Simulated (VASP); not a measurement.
AlAs (space group F-43m): the measured cell of entry 1540257 of the Crystallography Open Database is

Space group F-43m (No. 216); a = b = c = 5.6608 Å, α = β = γ = 90.00°

```tsv
atom	site	symmetry	x	y	z
Al	4a	-43m	0.0000	0.0000	0.0000
As	4d	-43m	0.7500	0.7500	0.7500
```
(The calculation used a cell of 2 atoms; values per cell refer to that cell.)

All values below come from SCAN meta-GGA, VASP's PBE PAW potentials (set 64) (plane waves; VASP). Settings: 400 eV cut-off, 9×9×9 Γ-centred mesh, tetrahedra with Blöchl corrections, potentials Al As.

The calculation is for a static lattice at zero pressure; the measurement, whose temperature isn't given here, holds thermal and zero-point expansion. The entry's conditions were not checked, so it may have been measured under pressure.

Task: How far does the relaxed conventional cell lie from the measured one?

Result: 
```csv
,measured,computed,difference
a (Å),5.661,5.671,+0.2 %
V (Å³/atom),22.67,22.80,+0.5 %
```

The structure comes from a measured AlAs entry (F-43m) of the Crystallography Open Database, whose conditions weren't checked. It was relaxed first. Symmetry was kept, so distortions that lower it aren't found.
